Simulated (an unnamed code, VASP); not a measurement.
CaBrCl: VASP beside the unnamed code

```
Ca Cl Br
1.0
     4.05578    0.00000    0.00000
    -2.02789    3.58409    0.00000
     0.00000    0.00000   32.00000
Ca Cl Br
1 1 1
Direct
  0.99999 0.99997 0.50256
  0.33186 0.66373 0.54627
  0.66815 0.33630 0.45117
```

Change from the starting cell: strain along x -0.020, atoms relaxed.

Alike in both runs: functional PBE; dispersion D3(BJ); k mesh 6 × 6 × 1; occupations gaussian, width 0.02 eV; no spin polarisation.

The unnamed code relaxed the structure, and its values are those at the end. VASP's run is a single point on that final structure, the one shown.

|  | VASP | unnamed code |
| --- | --- | --- |
| version | VASP 6.6.1 | unnamed code |
| potentials or method | VASP PAW PBE potentials, release 64 (Ca_sv, Cl, Br) | scalar-relativistic, plane waves, PAW |
| plane-wave cutoff (eV) | 520 | 420 |
| valence electrons in the cell | 24 | 24 |

|  | VASP | unnamed code | unnamed code less VASP |
| --- | --- | --- | --- |
| gap on the k mesh at the Fermi level (eV) | 4.99 | 4.99 | -0.003 |
| least direct gap on the mesh (eV) | 5.39 | 5.38 | -0.003 |
| rms of the force components (eV/Å) | 0.008 | 0.004 | -0.0048 |

With one functional, cell and mesh, what is left measures potentials, basis and numerics. The unnamed code warned: «stress_scf_threshold_loose».

How long it took:

- unnamed code: 50 s of wall time on 1 thread (processor not recorded), started by `dft run input.yaml --threads 1 --pin off --max-ram 3072MiB --backend cpu --events-out ev --progress --plain --runs-dir out`.

Each run was timed once on a shared host, so it is rough. The unnamed code's time covers its whole relaxation, of 4 steps. The unnamed code was a development build. These times show the scale of the cost.
